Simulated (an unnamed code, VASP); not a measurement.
## CuF in two plane-wave programs

Wanted: the spread between two codes on one cell, functional and k mesh. The cell is generated by rule, not measured, and may not be a known phase. The cell is taken from a series of runs on this material, whose earlier steps may have relaxed, scaled, displaced or heated it; both programs get it as it stands.

Calculated with the unnamed code; plane waves, with VASP 6.6.1 beside it; PBE.

The structure was built from a prototype and need not be the compound's stable phase.

## Step 1: Set-up

It takes space group P6_3/mmc (No. 194, hexagonal). Conventional cell: a = 3.534 Å, b = 3.534 Å, c = 5.532 Å, α = 90.00°, β = 90.00°, γ = 120.00°. Nearest to Cu lie 3 F at 2.04 Å. F has 3 Cu at 2.04 Å nearest. Farther neighbours and most contacts between anions are not listed.

Structure file:

```cif
data_structure
_symmetry_space_group_name_H-M 'P6_3/mmc'
_symmetry_Int_Tables_number 194
_cell_length_a 3.5337
_cell_length_b 3.5337
_cell_length_c 5.5322
_cell_angle_alpha 90.000
_cell_angle_beta 90.000
_cell_angle_gamma 120.000
_cell_volume 59.83
loop_
_atom_site_label
_atom_site_type_symbol
_atom_site_symmetry_multiplicity
_atom_site_Wyckoff_symbol
_atom_site_fract_x
_atom_site_fract_y
_atom_site_fract_z
_atom_site_occupancy
Cu1 Cu 2 c 0.33333 0.66667 0.25000 1
F1 F 2 d 0.66667 0.33333 0.25000 1
```

## Step 2: VASP: zone-centre phonons, PBE

Second derivatives magnify differences that forces hide, and they need a tight electronic threshold.

Lines of VASP's logs that name or quote its potential files are left out.

Contents of INCAR:

```
SYSTEM = CuF
PREC = Accurate
ENCUT = 600
EDIFF = 1E-08
NELM = 120
ISMEAR = 1
SIGMA = 0.15
LREAL = .FALSE.
ALGO = Normal
GGA = PE
NBANDS = 24
LASPH = .TRUE.
LORBIT = 11
LWAVE = .FALSE.
LCHARG = .FALSE.
ISIF = 2
IBRION = 8
GGA_COMPAT = .FALSE.
KPAR = 2
```

Contents of POSCAR:

```
CuF
1.0
    3.5336794622      0.0000000000      0.0000000000
   -1.7668397311      3.0602561831      0.0000000000
    0.0000000000      0.0000000000      5.5322317470
Cu F
2 2
Direct
    0.3333333334      0.6666666668      0.2500000000
    0.6666666668      0.3333333334      0.7500000000
    0.6666666668      0.3333333334      0.2500000000
    0.3333333334      0.6666666668      0.7500000000
```

Contents of KPOINTS:

```
Automatic mesh
0
Gamma
12 12 8
0 0 0
```

PAW data sets: Cu and F (PBE family, release 64).

Launch:

```
mpirun -np 2 vasp_std
```

Numbers of over 12 decimals in the logs are rounded to 6 here.

Log:

```text
[banner, memory and clock lines left out]
running    2 mpi-ranks, on    1 nodes
 distrk:  each k-point on    1 cores,    2 groups
 distr:  one band on    1 cores,    1 groups

 POSCAR found type information on POSCAR CuF
 POSCAR found :  2 types and       4 ions
 LDA part: xc-table for (Slater+PW92), standard interpolation
 POSCAR, INCAR and KPOINTS ok, starting setup
 FFT: planning ... GRIDC
 FFT: planning ... GRID_SOFT
 FFT: planning ... GRID
 WAVECAR not read
 entering main loop
       N       E                     dE             d eps       ncg     rms          rms(c)
DAV:   1     0.379332445705E+03    0.37933E+03   -0.19131E+04  4592   0.234E+03
DAV:   2     0.377048131230E+02   -0.34163E+03   -0.32239E+03  4760   0.441E+02
DAV:   3    -0.143936539882E+02   -0.52098E+02   -0.50613E+02  6096   0.194E+02
DAV:   4    -0.159523378027E+02   -0.15587E+01   -0.15535E+01  5424   0.353E+01
DAV:   5    -0.159742408843E+02   -0.21903E-01   -0.21899E-01  5824   0.381E+00    0.808E+00
DAV:   6    -0.148637832368E+02    0.11105E+01   -0.10244E+01  6304   0.567E+01    0.596E+00
DAV:   7    -0.143164597464E+02    0.54732E+00   -0.31617E+00  6408   0.397E+01    0.174E+00
DAV:   8    -0.143064066385E+02    0.10053E-01   -0.16487E-01  5608   0.406E+00    0.853E-01
DAV:   9    -0.142958205347E+02    0.10586E-01   -0.28905E-02  6048   0.261E+00    0.183E-01
DAV:  10    -0.142960344546E+02   -0.21392E-03   -0.49322E-03  6680   0.104E+00    0.112E-01
DAV:  11    -0.142961716308E+02   -0.13718E-03   -0.12584E-03  6576   0.753E-01    0.680E-02
DAV:  12    -0.142961031931E+02    0.68438E-04   -0.34101E-04  5928   0.210E-01    0.887E-03
DAV:  13    -0.142961057570E+02   -0.25639E-05   -0.19205E-05  5984   0.518E-02    0.538E-03
DAV:  14    -0.142961064332E+02   -0.67616E-06   -0.29918E-06  5976   0.172E-02    0.159E-03
DAV:  15    -0.142961064382E+02   -0.50650E-08   -0.44468E-07  6168   0.918E-03    0.630E-04
DAV:  16    -0.142961064489E+02   -0.10658E-07   -0.29041E-08  4808   0.368E-03    0.119E-04
DAV:  17    -0.142961064512E+02   -0.22847E-08   -0.17956E-09  2608   0.833E-04
   1 F= -.14296106E+02 E0= -.14295422E+02  d E =-.205431E-02
 Linear response reoptimize wavefunctions to high precision
DAV:   1    -0.142961064529E+02   -0.16889E-08   -0.18677E-09  2648   0.594E-04
DAV:   2    -0.142961064529E+02   -0.63665E-10   -0.49451E-10  2464   0.262E-04
 Linear response DOF=           4
 Linear response progress:
  Degree of freedom:   1/  4
       N       E                     dE             d eps       ncg     rms          rms(c)
RMM:   1    -0.248141947877E+00   -0.24814E+00   -0.32623E-01 26221   0.940E+00
RMM:   2    -0.246855030753E+00    0.12869E-02   -0.86931E-03 25461   0.936E-01    0.116E-01
RMM:   3    -0.246964851457E+00   -0.10982E-03   -0.11399E-03 28455   0.255E-01    0.583E-02
RMM:   4    -0.247090951666E+00   -0.12610E-03   -0.96066E-05 26467   0.971E-02    0.456E-02
RMM:   5    -0.247093466097E+00   -0.25144E-05   -0.33875E-05 25325   0.702E-02    0.189E-02
RMM:   6    -0.247123909394E+00   -0.30443E-04   -0.85351E-06 28062   0.294E-02    0.402E-03
RMM:   7    -0.247139756465E+00   -0.15847E-04    0.30479E-08 28286   0.745E-03    0.126E-03
RMM:   8    -0.247144912152E+00   -0.51557E-05    0.10787E-07 26777   0.341E-03    0.708E-04
RMM:   9    -0.247149377142E+00   -0.44650E-05    0.98081E-08 28259   0.167E-03    0.265E-04
RMM:  10    -0.247151962719E+00   -0.25856E-05    0.70577E-08 30712   0.667E-04    0.521E-05
RMM:  11    -0.247152443038E+00   -0.48032E-06    0.29627E-08 30220   0.158E-04    0.539E-05
RMM:  12    -0.247152289028E+00    0.15401E-06    0.25269E-09 29831   0.727E-05    0.130E-05
RMM:  13    -0.247152244878E+00    0.44151E-07    0.59285E-09 30571   0.366E-05    0.273E-06
RMM:  14    -0.247152219863E+00    0.25015E-07    0.91281E-09 27833   0.155E-05    0.949E-07
RMM:  15    -0.247152224027E+00   -0.41635E-08    0.87080E-09 26671   0.108E-05    0.621E-07
 first order change of Fermi-energy   0.12544E-02
 force on displaced ion       1 direction 1 :  -0.346  -0.002   0.000
 Linear response progress:
  Degree of freedom:   2/  4
       N       E                     dE             d eps       ncg     rms          rms(c)
RMM:   1    -0.253867251827E+00   -0.25387E+00   -0.16170E-01  8543   0.499E+00
RMM:   2    -0.251563246264E+00    0.23040E-02   -0.10983E-02  9329   0.884E-01    0.393E-02
RMM:   3    -0.251433846885E+00    0.12940E-03   -0.69548E-04 10108   0.196E-01    0.256E-02
RMM:   4    -0.251374109705E+00    0.59737E-04   -0.50035E-05  8745   0.747E-02    0.473E-02
RMM:   5    -0.251330246318E+00    0.43863E-04   -0.33689E-05  8955   0.644E-02    0.678E-03
RMM:   6    -0.251322199365E+00    0.80470E-05   -0.97450E-06 10399   0.211E-02    0.204E-03
RMM:   7    -0.251323610873E+00   -0.14115E-05   -0.31931E-07  9843   0.405E-03    0.114E-03
RMM:   8    -0.251316512377E+00    0.70985E-05   -0.57092E-08 10128   0.203E-03    0.298E-04
RMM:   9    -0.251314855139E+00    0.16572E-05   -0.25821E-08  9328   0.928E-04    0.186E-04
RMM:  10    -0.251313153486E+00    0.17017E-05   -0.12910E-08  9928   0.472E-04    0.713E-05
RMM:  11    -0.251312334486E+00    0.81900E-06   -0.99117E-09 10605   0.209E-04    0.356E-05
RMM:  12    -0.251312409171E+00   -0.74685E-07   -0.22207E-10  9614   0.693E-05    0.261E-05
RMM:  13    -0.251312484015E+00   -0.74844E-07    0.27036E-10 10168   0.532E-05    0.337E-06
RMM:  14    -0.251312468383E+00    0.15632E-07   -0.14678E-09 10640   0.177E-05    0.193E-06
RMM:  15    -0.251312483874E+00   -0.15492E-07   -0.14802E-10 10040   0.824E-06    0.624E-07
RMM:  16    -0.251312491643E+00   -0.77686E-08    0.82702E-11  9363   0.541E-06    0.339E-07
 first order change of Fermi-energy   0.32873E-03
 force on displaced ion       1 direction 3 :   0.000  -0.000  -0.423
 Linear response progress:
  Degree of freedom:   3/  4
       N       E                     dE             d eps       ncg     rms          rms(c)
RMM:   1    -0.530846270428E+00   -0.53085E+00    0.81159E-01 39784   0.480E+00
RMM:   2    -0.530738443417E+00    0.10783E-03   -0.79138E-03 23368   0.111E+00    0.122E-01
RMM:   3    -0.531904450071E+00   -0.11660E-02   -0.13375E-03 28441   0.265E-01    0.705E-02
RMM:   4    -0.533174178703E+00   -0.12697E-02   -0.14845E-04 24882   0.127E-01    0.684E-02
RMM:   5    -0.533202437269E+00   -0.28259E-04   -0.57175E-05 26687   0.917E-02    0.992E-03
RMM:   6    -0.533281906822E+00   -0.79470E-04   -0.24462E-05 29946   0.322E-02    0.500E-03
RMM:   7    -0.533261029896E+00    0.20877E-04   -0.27627E-07 29959   0.592E-03    0.343E-03
RMM:   8    -0.533251673823E+00    0.93561E-05   -0.41081E-07 29563   0.448E-03    0.940E-04
RMM:   9    -0.533248825392E+00    0.28484E-05    0.17633E-08 26723   0.227E-03    0.378E-04
RMM:  10    -0.533247523113E+00    0.13023E-05   -0.14608E-08 29803   0.110E-03    0.149E-04
RMM:  11    -0.533247353464E+00    0.16965E-06   -0.11142E-09 30504   0.256E-04    0.888E-05
RMM:  12    -0.533247684387E+00   -0.33092E-06    0.12861E-08 27681   0.191E-04    0.134E-05
RMM:  13    -0.533247697396E+00   -0.13008E-07    0.34615E-09 30902   0.749E-05    0.754E-06
RMM:  14    -0.533247694765E+00    0.26313E-08    0.99356E-09 29904   0.249E-05    0.256E-06
 first order change of Fermi-energy  -0.10431E-02
 force on displaced ion       3 direction 1 :  -0.481  -0.003   0.000
 Linear response progress:
  Degree of freedom:   4/  4
       N       E                     dE             d eps       ncg     rms          rms(c)
RMM:   1    -0.549403007665E+00   -0.54940E+00    0.74397E-01 13264   0.411E+00
RMM:   2    -0.548383741647E+00    0.10193E-02   -0.49699E-03  8426   0.805E-01    0.753E-02
RMM:   3    -0.549554724273E+00   -0.11710E-02   -0.10935E-03  9683   0.215E-01    0.451E-02
RMM:   4    -0.550698541794E+00   -0.11438E-02   -0.11178E-04  9310   0.679E-02    0.160E-02
RMM:   5    -0.550846578611E+00   -0.14804E-03   -0.39042E-05  9367   0.638E-02    0.379E-02
RMM:   6    -0.550935536224E+00   -0.88958E-04   -0.80258E-06  9170   0.424E-02    0.295E-03
RMM:   7    -0.550911090598E+00    0.24446E-04   -0.17534E-06 10007   0.930E-03    0.103E-03
RMM:   8    -0.550911692346E+00   -0.60175E-06   -0.12511E-07  9540   0.238E-03    0.673E-04
RMM:   9    -0.550912113919E+00   -0.42157E-06   -0.28401E-08  9524   0.158E-03    0.296E-04
RMM:  10    -0.550908931476E+00    0.31824E-05   -0.93118E-09  9157   0.112E-03    0.122E-04
RMM:  11    -0.550909187253E+00   -0.25578E-06   -0.10221E-08 10684   0.491E-04    0.850E-05
RMM:  12    -0.550911394169E+00   -0.22069E-05    0.15330E-09 10042   0.191E-04    0.214E-05
RMM:  13    -0.550911234240E+00    0.15993E-06   -0.11062E-09  9467   0.737E-05    0.123E-05
RMM:  14    -0.550911072886E+00    0.16135E-06   -0.48606E-10 10492   0.395E-05    0.557E-06
RMM:  15    -0.550911112934E+00   -0.40048E-07    0.66473E-11 10329   0.162E-05    0.130E-06
RMM:  16    -0.550911109019E+00    0.39150E-08   -0.21841E-10 10580   0.828E-06    0.709E-07
 first order change of Fermi-energy  -0.14450E-02
 force on displaced ion       3 direction 3 :   0.000   0.000  -0.346
 Linear response finished
```

From OUTCAR (step 2):

```text
ion  position               nearest neighbor table
   1  0.333  0.667  0.250-   3 2.04   3 2.04   3 2.04
   2  0.667  0.333  0.750-   4 2.04   4 2.04   4 2.04
   3  0.667  0.333  0.250-   1 2.04   1 2.04   1 2.04
   4  0.333  0.667  0.750-   2 2.04   2 2.04   2 2.04

  LATTYP: Found a hexagonal cell.
 ALAT       =     3.5336794622
 C/A-ratio  =     1.5655726011

 Subroutine GETGRP returns: Found 24 space group operations
 (whereof 12 operations were pure point group operations)

The static configuration has the point symmetry D_3d.
 The point group associated with its full space group is D_6h.

 Found     95 irreducible k-points:

   k-points           NKPTS =     95   k-points in BZ     NKDIM =     95   number of bands    NBANDS=     24

   dimension x,y,z NGX =    28 NGY =   28 NGZ =   48
   dimension x,y,z NGXF=    56 NGYF=   56 NGZF=   96

   ENCUT  =  600.0 eV  44.10 Ry    6.64 a.u.   7.06  7.06 11.05*2*pi/ulx,y,z

   NELECT =      36.0000    total number of electrons

 k-points in reciprocal lattice and weights: Automatic mesh
   0.00000000  0.00000000  0.00000000       0.001
   0.08333333  0.00000000  0.00000000       0.005
   0.16666667  0.00000000  0.00000000       0.005
   0.25000000  0.00000000  0.00000000       0.005
   0.33333333  0.00000000  0.00000000       0.005
   0.41666667 -0.00000000  0.00000000       0.005
   0.50000000  0.00000000  0.00000000       0.003
   0.08333333  0.08333333  0.00000000       0.005
   0.16666667  0.08333333  0.00000000       0.010
[...]
0.33333333  0.25000000  0.50000000       0.010
   0.33333333  0.33333333  0.50000000       0.002

 average (electrostatic) potential at core
       1 -67.1406       2 -67.1406       3 -78.3410       4 -78.3410

  Total        0.0758330      0.0758330     -0.1046170      0.0000000      0.0000000      0.0000000
  in kB        2.0308765      2.0308765     -2.8017384      0.0000000      0.0000000      0.0000000
  external PRESSURE =       0.4200048 kB  Pullay stress =       0.0000000 kB

  energy-cutoff  :      600.00
  volume of cell :       59.83
      direct lattice vectors                 reciprocal lattice vectors
     3.533679462  0.000000000  0.000000000     0.282991146  0.163385014  0.000000000
    -1.766839731  3.060256183  0.000000000     0.000000000  0.326770028  0.000000000
     0.000000000  0.000000000  5.532231747     0.000000000  0.000000000  0.180758877

 POSITION                                       TOTAL-FORCE (eV/Angst)
 -----------------------------------------------------------------------------------
      0.00000      2.04017      1.38306        -0.000000     -0.000000      0.000000
      1.76684      1.02009      4.14917         0.000000      0.000000     -0.000000
      1.76684      1.02009      1.38306        -0.000000      0.000000     -0.000000
      0.00000      2.04017      4.14917         0.000000     -0.000000      0.000000
 -----------------------------------------------------------------------------------
    total drift:                               -0.000000     -0.000000      0.000000

 Eigenvectors and eigenvalues of the dynamical matrix
 ----------------------------------------------------

   1 f  =    3.498197 THz    21.979822 2PiTHz  116.687303 cm-1    14.467375 meV
             X         Y         Z           dx          dy          dz
      0.000000  2.040171  1.383058     0.000015    0.354345    0.000000
      1.766840  1.020085  4.149174    -0.000015   -0.354345    0.000000
      1.766840  1.020085  1.383058    -0.000025   -0.611915    0.000000
      0.000000  2.040171  4.149174     0.000025    0.611915   -0.000000

   2 f  =    3.498197 THz    21.979822 2PiTHz  116.687303 cm-1    14.467375 meV
             X         Y         Z           dx          dy          dz
      0.000000  2.040171  1.383058     0.354345   -0.000015   -0.000000
      1.766840  1.020085  4.149174    -0.354345    0.000015   -0.000000
      1.766840  1.020085  1.383058    -0.611915    0.000025    0.000000
      0.000000  2.040171  4.149174     0.611915   -0.000025   -0.000000

   3 f  =    2.996147 THz    18.825349 2PiTHz   99.940720 cm-1    12.391064 meV
             X         Y         Z           dx          dy          dz
      0.000000  2.040171  1.383058     0.000000    0.000000   -0.356161
      1.766840  1.020085  4.149174    -0.000000   -0.000000    0.356161
      1.766840  1.020085  1.383058    -0.000000   -0.000000   -0.610860
      0.000000  2.040171  4.149174    -0.000000    0.000000    0.610860

   4 f  =    2.186444 THz    13.737832 2PiTHz   72.931919 cm-1     9.042401 meV
             X         Y         Z           dx          dy          dz
      0.000000  2.040171  1.383058    -0.000001   -0.335184   -0.000000
      1.766840  1.020085  4.149174    -0.000001   -0.335184    0.000000
      1.766840  1.020085  1.383058     0.000003    0.622617    0.000000
      0.000000  2.040171  4.149174     0.000003    0.622617    0.000000

   5 f  =    2.186444 THz    13.737832 2PiTHz   72.931919 cm-1     9.042401 meV
             X         Y         Z           dx          dy          dz
      0.000000  2.040171  1.383058    -0.335184    0.000001   -0.000000
      1.766840  1.020085  4.149174    -0.335184    0.000001    0.000000
      1.766840  1.020085  1.383058     0.622617   -0.000003    0.000000
      0.000000  2.040171  4.149174     0.622617   -0.000003    0.000000

   6 f  =    1.782353 THz    11.198856 2PiTHz   59.452908 cm-1     7.371218 meV
             X         Y         Z           dx          dy          dz
      0.000000  2.040171  1.383058    -0.000000   -0.000000    0.390369
      1.766840  1.020085  4.149174    -0.000000   -0.000000    0.390369
      1.766840  1.020085  1.383058     0.000000    0.000000   -0.589586
      0.000000  2.040171  4.149174     0.000000    0.000000   -0.589586

   7 f  =    0.190639 THz     1.197822 2PiTHz    6.359043 cm-1     0.788420 meV
             X         Y         Z           dx          dy          dz
      0.000000  2.040171  1.383058    -0.000000   -0.000000    0.610860
      1.766840  1.020085  4.149174    -0.000000   -0.000000   -0.610860
      1.766840  1.020085  1.383058    -0.000000   -0.000000   -0.356161
      0.000000  2.040171  4.149174    -0.000000   -0.000000    0.356161

   8 f/i=    0.014240 THz     0.089471 2PiTHz    0.474989 cm-1     0.058891 meV
             X         Y         Z           dx          dy          dz
      0.000000  2.040171  1.383058     0.041724    0.621217    0.000000
      1.766840  1.020085  4.149174     0.041724    0.621217    0.000000
      1.766840  1.020085  1.383058     0.022462    0.334430    0.000000
      0.000000  2.040171  4.149174     0.022462    0.334430    0.000000

   9 f/i=    0.014240 THz     0.089471 2PiTHz    0.474989 cm-1     0.058891 meV
             X         Y         Z           dx          dy          dz
      0.000000  2.040171  1.383058    -0.621217    0.041724   -0.000000
      1.766840  1.020085  4.149174    -0.621217    0.041724    0.000000
      1.766840  1.020085  1.383058    -0.334430    0.022462    0.000000
      0.000000  2.040171  4.149174    -0.334430    0.022462   -0.000000

  10 f/i=    0.150922 THz     0.948270 2PiTHz    5.034212 cm-1     0.624162 meV
             X         Y         Z           dx          dy          dz
      0.000000  2.040171  1.383058    -0.000000   -0.000000    0.589586
      1.766840  1.020085  4.149174    -0.000000   -0.000000    0.589586
      1.766840  1.020085  1.383058    -0.000000   -0.000000    0.390369
      0.000000  2.040171  4.149174    -0.000000   -0.000000    0.390369

  11 f/i=    1.407546 THz     8.843870 2PiTHz   46.950667 cm-1     5.821138 meV
             X         Y         Z           dx          dy          dz
      0.000000  2.040171  1.383058     0.611915   -0.000070   -0.000000
      1.766840  1.020085  4.149174    -0.611915    0.000070    0.000000
      1.766840  1.020085  1.383058     0.354345   -0.000040    0.000000
      0.000000  2.040171  4.149174    -0.354345    0.000040   -0.000000

  12 f/i=    1.407546 THz     8.843870 2PiTHz   46.950667 cm-1     5.821138 meV
             X         Y         Z           dx          dy          dz
      0.000000  2.040171  1.383058     0.000070    0.611915    0.000000
      1.766840  1.020085  4.149174    -0.000070   -0.611915    0.000000
      1.766840  1.020085  1.383058     0.000040    0.354345    0.000000
      0.000000  2.040171  4.149174    -0.000040   -0.354345    0.000000

 ELASTIC MODULI CONTR FROM IONIC RELAXATION (kBar)
 Direction    XX          YY          ZZ          XY          YZ          ZX
 --------------------------------------------------------------------------------
 XX       -2180.5047   2180.5047     -0.0000     -0.0000      0.0000      0.0000
 YY        2180.5047  -2180.5047      0.0000      0.0000      0.0000     -0.0000
 ZZ          -0.0000      0.0000     -0.0000     -0.0000      0.0000     -0.0000
 XY          -0.0000      0.0000     -0.0000  -2180.5047      0.0000     -0.0000
 YZ           0.0000      0.0000      0.0000      0.0000      0.0000      0.0000
 ZX           0.0000     -0.0000     -0.0000     -0.0000      0.0000     -0.0000
 --------------------------------------------------------------------------------
```

This run has no spin polarisation, so a moment on Cu, if there is one, isn't seen. Energies printed during the response cycles are not total energies of the cell. Oxides and halides of Cu are often magnetic insulators, and a metal at this level, without U or exact exchange, may be an artefact.

[end of part 1 of 2]

[Lines on the potential files, build, host, timing and source positions are cut from VASP's logs without a mark.]

[Logs are printed without paths, hosts, clocks, repeated set-up lines and the standing remarks that a program may print on its own settings, such as how far it seeks lower states.]

[Hosts, paths, dates, database ids (printed as entryN), source tags and the programs' standing remarks are cut or masked in the printed files.]

[VASP runs that did not converge can be left out without a line of their own.]
